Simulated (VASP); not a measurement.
# BIr (Fd-3m) in VASP: notebook

BIr is run at these levels: PBE; tasks: relaxation of cell and atoms.

Program: VASP 6.6.1. These are calculated values, not measurements. Logs are shortened: lines on timing, memory, paths and dates and some standing lists are left out, and cuts for length are marked.

## (1) The cell of the first run

Symmetry: Fd-3m, No. 227, cubic system. The conventional cell has a = 5.273 Å, b = 5.273 Å, c = 5.273 Å, α = 90.00°, β = 90.00°, γ = 90.00°. B (site symmetry -43m) has 4 B at 2.28 Å and 10 Ir at 2.28 to 2.64 Å within 3.0 Å. Ir (site symmetry -43m) has 10 B at 2.28 to 2.64 Å and 4 Ir at 2.28 Å within 3.0 Å.

The cell was generated, and may not be a known phase.

## (2) Relaxation of cell and atoms, PBE

The input, INCAR:

```
SYSTEM = BIr
PREC = Accurate
ENCUT = 500
EDIFF = 1E-7
ISMEAR = 0
SIGMA = 0.1
LREAL = .FALSE.
LASPH = .TRUE.
NELM = 120
ALGO = Normal
ISIF = 3
LWAVE = .FALSE.
LCHARG = .FALSE.
GGA = PE
IBRION = 2
NSW = 90
EDIFFG = -0.04
GGA_COMPAT = .FALSE.
NELMIN = 4
```

The input, KPOINTS:

```
regular mesh
0
G
  6 6 6
  0 0 0
```

The input, POSCAR:

```
BIr
1.0
    0.0000000000      2.6364132400      2.6364132400
    2.6364132400      0.0000000000      2.6364132400
    2.6364132400      2.6364132400      0.0000000000
B Ir
2 2
Direct
    0.2500000000      0.2500000000      0.2500000000
    0.0000000000      0.0000000000      0.0000000000
    0.7500000000      0.7500000000      0.7500000000
    0.5000000000      0.5000000000      0.5000000000
```

Potentials or basis: VASP PAW PBE potentials, release 64 (B, Ir).

Launch:

```sh
cat potpaw_PBE.64/B/POTCAR potpaw_PBE.64/Ir/POTCAR > POTCAR
mpirun -np 1 vasp_std > vasp.out
```

OUTCAR:

```text
SYSTEM = BIr
   PREC = Accurate
   ENCUT = 500
   EDIFF = 1E-7
   ISMEAR = 0
   LREAL = .FALSE.
   LASPH = .TRUE.
   NELM = 120
   ISIF = 3
   GGA = PE
   IBRION = 2
   NSW = 90
   EDIFFG = -0.04
   NELMIN = 4

 ion  position               nearest neighbor table
   1  0.250  0.250  0.250-   4 2.28   4 2.28   4 2.28   4 2.28   3 2.64   3 2.64   3 2.64   3 2.64
                             3 2.64   3 2.64
   2  0.000  0.000  0.000-   3 2.28   3 2.28   3 2.28   3 2.28   4 2.64   4 2.64   4 2.64   4 2.64
                             4 2.64   4 2.64
   3  0.750  0.750  0.750-   4 2.28   4 2.28   4 2.28   2 2.28   4 2.28   2 2.28   2 2.28   2 2.28
                             1 2.64   1 2.64   1 2.64   1 2.64   1 2.64   1 2.64
   4  0.500  0.500  0.500-   1 2.28   1 2.28   1 2.28   1 2.28   3 2.28   3 2.28   3 2.28   3 2.28
                             2 2.64   2 2.64   2 2.64   2 2.64   2 2.64   2 2.64

  LATTYP: Found a face centered cubic cell.
 ALAT       =     5.2728264800

  Lattice vectors:

 A1 = (   0.0000000000,   2.6364132400,   2.6364132400)
 A2 = (   2.6364132400,   0.0000000000,   2.6364132400)
 A3 = (   2.6364132400,   2.6364132400,   0.0000000000)

Analysis of symmetry for initial positions (statically):
=====================================================================
 Subroutine PRICEL returns:
 Original cell was already a primitive cell.

 Routine SETGRP: Setting up the symmetry group for a
 face centered cubic supercell.

 Subroutine GETGRP returns: Found 48 space group operations
 (whereof 24 operations were pure point group operations)
 out of a pool of 48 trial point group operations.

The static configuration has the point symmetry T_d .
 The point group associated with its full space group is O_h .

Analysis of symmetry for dynamics (positions and initial velocities):
=====================================================================
 Subroutine PRICEL returns:
 Original cell was already a primitive cell.

 Routine SETGRP: Setting up the symmetry group for a
 face centered cubic supercell.

 Subroutine GETGRP returns: Found 48 space group operations
 (whereof 24 operations were pure point group operations)
 out of a pool of 48 trial point group operations.

The dynamic configuration has the point symmetry T_d .
 The point group associated with its full space group is O_h .

 Subroutine INISYM returns: Found 48 space group operations
 (whereof 24 operations are pure point group operations),
 and found     1 'primitive' translations

----------------------------------------------------------------------------------------

                                     Primitive cell

  volume of cell :      36.6497

  direct lattice vectors                    reciprocal lattice vectors
     0.000000000  2.636413240  2.636413240    -0.189651604  0.189651604  0.189651604
     2.636413240  0.000000000  2.636413240     0.189651604 -0.189651604  0.189651604
[... 60 lines left out ...]
 -0.333333  0.333333  0.166667     24.000000
 -0.333333  0.500000  0.166667     12.000000
   k-points           NKPTS =     16   k-points in BZ     NKDIM =     16   number of bands    NBANDS=     16
   number of dos      NEDOS =    301   number of ions     NIONS =      4
   total plane-waves  NPLWV =  21952
   dimension x,y,z NGX =    28 NGY =   28 NGZ =   28
   dimension x,y,z NGXF=    56 NGYF=   56 NGZF=   56
   ions per type =               2   2
   NGX,Y,Z   is equivalent  to a cutoff of  12.48, 12.48, 12.48 a.u.
   NGXF,Y,Z  is equivalent  to a cutoff of  24.97, 24.97, 24.97 a.u.
 SYSTEM =  BIr
   PREC   = accura    normal or accurate (medium, high low for compatibility)
   ISTART =      0    job   : 0-new  1-cont  2-samecut
   ICHARG =      2    charge: 1-file 2-atom 10-const
   ISPIN  =      1    spin polarized calculation?
   LNONCOLLINEAR =      F non collinear calculations
   LSORBIT =      F    spin-orbit coupling
   LASPH  =      T    aspherical Exc in radial PAW
   ENCUT  =  500.0 eV  36.75 Ry    6.06 a.u.   6.80  6.80  6.80*2*pi/ulx,y,z
   NELM   =    120;   NELMIN=  4; NELMDL= -5     # of ELM steps
   EDIFF  = 0.1E-06   stopping-criterion for ELM
   LREAL  =      F    real-space projection
   EDIFFG = -.4E-01   stopping-criterion for IOM
   NSW    =     90    number of steps for IOM
   IBRION =      2    ionic relax: 0-MD 1-quasi-New 2-CG
   NFREE  =      1    steps in history (QN), initial steepest desc. (CG)
   ISIF   =      3    stress and relaxation
   ISYM   =      2    0-nonsym 1-usesym 2-fastsym
   POTIM  = 0.5000    time-step for ionic-motion
   TEBEG  =    0.0;   TEEND  =   0.0 temperature during run
   PSTRESS=    0.0 pullay stress
   NELECT =      24.0000    total number of electrons
   NUPDOWN=      -1.0000    fix difference up-down
   EMIN   =  10.00;   EMAX   =-10.00  energy-range for DOS
   EFERMI =   0.00;   METHOD = LEGACY
   ISMEAR =     0;   SIGMA  =   0.10  broadening in eV -4-tet -1-fermi 0-gaus
   EFERMI_NEDOS =   21; number of points for ismear=-14 and -15
   IALGO  =     38    algorithm
   IMIX   =      4    mixing-type and parameters
     AMIX     =   0.40;   BMIX     =  1.00
     AMIX_MAG =   1.60;   BMIX_MAG =  1.00
  volume/ion in A,a.u.               =       9.16        61.83
  Fermi-wavevector in a.u.,A,eV,Ry     =   1.421636  2.686503 27.498042  2.021049
  Thomas-Fermi vector in A             =   2.542425
   LORBIT       =      0    0 simple, 1 ext, 2 COOP (PROOUT), +10 PAW based schemes
   GGA     = PE    functional components
   LHFCALC =     F    Hartree Fock is set to
   AEXX    =    0.0000 exact exchange contribution
   IVDW    =     0    specifies the selected vdW correction
   LEPSILON=     F    determine dielectric tensor
   LRPA    =     F    only Hartree local field effects (RPA)
 conjugate gradient relaxation of ions
 non-spin polarized calculation
 Gauss-broadening in eV      SIGMA  =   0.10
  energy-cutoff  :      500.00
  volume of cell :       36.65
 maximum number of plane-waves:       941
   NGX = 13   NGY = 13   NGZ = 13

--------------------------------------- Ionic step        1  -------------------------------------------

 number of electron      24.0000001 magnetization

 Free energy of the ion-electron system (eV)
  ---------------------------------------------------
  ext. energy  EPLUGINS =         0.00000000
  ---------------------------------------------------
  free energy    TOTEN  =       -23.00966528 eV

  energy without entropy =      -22.99212282  energy(sigma->0) =      -23.00089405

 E-fermi :  12.3441     XC(G=0): -14.1470

 val. band max:       12.2883931838   @ k =  -0.3333   0.3333   0.0000
 cond. band min:      12.3582813847   @ k =  -0.3333   0.1667   0.0000
 fundamental gap:      0.0698882009
 Fermi energy:        12.3441448580
[... 764 lines left out ...]
--------------------------------------- Ionic step        5  -------------------------------------------

 number of electron      23.9999999 magnetization

 Free energy of the ion-electron system (eV)
  ---------------------------------------------------
  ext. energy  EPLUGINS =         0.00000000
  ---------------------------------------------------
  free energy    TOTEN  =       -26.04677853 eV

  energy without entropy =      -26.01670001  energy(sigma->0) =      -26.03173927

 E-fermi :   8.2645     XC(G=0): -12.8022

 val. band max:        8.2608453169   @ k =  -0.3333   0.3333   0.1667
 cond. band min:       8.2667160866   @ k =  -0.3333   0.3333   0.0000
 fundamental gap:      0.0058707697
 Fermi energy:         8.2644871358
[... 333 lines left out ...]
  FREE ENERGIE OF THE ION-ELECTRON SYSTEM (eV)
  ---------------------------------------------------
  free  energy   TOTEN  =       -26.0467785292 eV

  energy  without entropy=      -26.0167000098  energy(sigma->0) =      -26.03173927

 reached required accuracy - stopping structural energy minimisation
```

Run time: 71 s. Hardware: 1 thread of Intel Xeon 8481C, shared host; peak memory 0.17 GiB.

Results:

```
Free energy                           : -26.0468 eV
Relaxed volume                        : 11.82 Å³/atom
Relaxed cell                          : a = 4.058 Å, b = 4.058 Å, c = 4.058 Å, α = 60.00°, β = 60.00°, γ = 60.00°
Space group after relaxing (to 0.1 Å) : Fd-3m (No. 227)
Pressure after relaxing               : 0.2 GPa
Band gap on the k mesh                : zero (bands 12 and 13 overlap by 1.12 eV)
```

Final structure:
```xyz
4
Lattice="0.0000 2.8697 2.8697 2.8697 0.0000 2.8697 2.8697 2.8697 0.0000" Properties=species:S:1:pos:R:3 pbc="T T T"
B     1.4349    1.4349    1.4349
B     0.0000    0.0000    0.0000
Ir    4.3046    4.3046    4.3046
Ir    2.8697    2.8697    2.8697
```

Levels at points of the mesh, in eV from the Fermi level:
```csv
k point,band 10,band 11,band 12,band 13,band 14,band 15
"(0.00, 0.00, 0.00)",-0.92,0.36,0.36,1.18,1.18,1.18
"(0.50, 0.00, 0.00)",-1.73,-0.83,-0.83,0.78,2.87,2.87
"(0.50, 0.50, 0.00)",-2.74,-0.78,-0.78,-0.65,-0.65,2.66
```

Caveat: the volume moved by over 15 % at a fixed basis, so the end points are rough; spin-orbit coupling is left out, which moves the levels of the heavy elements.

## (3) Relaxation of cell and atoms, PBE

This run uses another cell than the first one, of 11.81 Å³/atom.

The input, INCAR:

```
PREC     = Accurate       # precision mode
ENCUT    = 500            # plane-wave cutoff, eV
EDIFF    = 1E-7           # SCF threshold, eV
ISMEAR   = 0              # smearing method
SIGMA    = 0.1            # smearing width, eV
LREAL    = False          # projectors in reciprocal space
LASPH    = True           # aspherical terms in the spheres
NELM     = 120            # most SCF steps
ALGO     = Normal         # electronic algorithm
ISIF     = 3              # what is computed and relaxed
LWAVE    = False          # write WAVECAR
LCHARG   = False          # write CHGCAR
GGA      = PE             # functional
IBRION   = 2              # ionic algorithm
NSW      = 100            # ionic steps
EDIFFG   = -0.01          # ionic threshold
GGA_COMPAT= False        
NELMIN   = 4
```

The input, KPOINTS:

```
Automatic mesh
0
Gamma
  14 14 14
```

The input, POSCAR:

```
BIr
1.0
    0.0000000000      2.8688725848      2.8688725848
    2.8688725848      0.0000000000      2.8688725848
    2.8688725848      2.8688725848      0.0000000000
B Ir
2 2
Direct
    0.7500000000      0.7500000000      0.7500000000
    0.5000000000      0.5000000000      0.5000000000
    0.2500000000      0.2500000000      0.2500000000
    0.0000000000      0.0000000000      0.0000000000
```

Potentials or basis: VASP PAW PBE potentials, release 64 (B, Ir).

Launch:

```sh
cat potpaw_PBE.64/B/POTCAR potpaw_PBE.64/Ir/POTCAR > POTCAR
mpirun -np 1 vasp_std > vasp.out
```

It took 3.4 min on 1 thread of Intel Xeon 8481C, shared host; peak memory 0.23 GiB.

Results (log left out):

| Item | Value |
| --- | --- |
| Free energy | -26.0826 eV |
| Relaxed volume | 11.82 Å³/atom |
| Relaxed cell | a = 4.059 Å, b = 4.059 Å, c = 4.059 Å, α = 60.00°, β = 60.00°, γ = 60.00° |
| Space group after relaxing (to 0.1 Å) | Fd-3m (No. 227) |
| Energy gained by relaxing | 0.0 meV/atom |
| Ionic steps | 3 |
| Pressure after relaxing | 0.0 GPa |
| Band gap on the k mesh | zero (bands 12 and 13 overlap by 1.11 eV) |

Final structure:
```cif
data_structure
_symmetry_space_group_name_H-M 'P 1'
_symmetry_Int_Tables_number 1
_cell_length_a 4.0586
_cell_length_b 4.0586
_cell_length_c 4.0586
_cell_angle_alpha 60.000
_cell_angle_beta 60.000
_cell_angle_gamma 60.000
_cell_volume 47.27
loop_
_atom_site_label
_atom_site_type_symbol
_atom_site_fract_x
_atom_site_fract_y
_atom_site_fract_z
_atom_site_occupancy
B1 B 0.75000 0.75000 0.75000 1
B2 B 0.50000 0.50000 0.50000 1
Ir1 Ir 0.25000 0.25000 0.25000 1
Ir2 Ir 0.00000 0.00000 0.00000 1
```

Levels at points of the mesh, in eV from the Fermi level:
| k point | band 9 | band 10 | band 11 | band 12 | band 13 | band 14 | band 15 | band 16 |
| --- | --- | --- | --- | --- | --- | --- | --- | --- |
| (0.00, 0.00, 0.00) | -3.78 | -0.86 | 0.37 | 0.37 | 1.23 | 1.23 | 1.23 | 2.57 |
| (0.50, 0.00, 0.00) | -1.71 | -1.71 | -0.81 | -0.81 | 0.81 | 2.92 | 2.92 | 3.12 |
| (0.50, 0.50, 0.00) | -2.72 | -2.72 | -0.76 | -0.76 | -0.63 | -0.63 | 2.70 | 2.70 |

Caveat: spin-orbit coupling is left out, which moves the levels of the heavy elements.
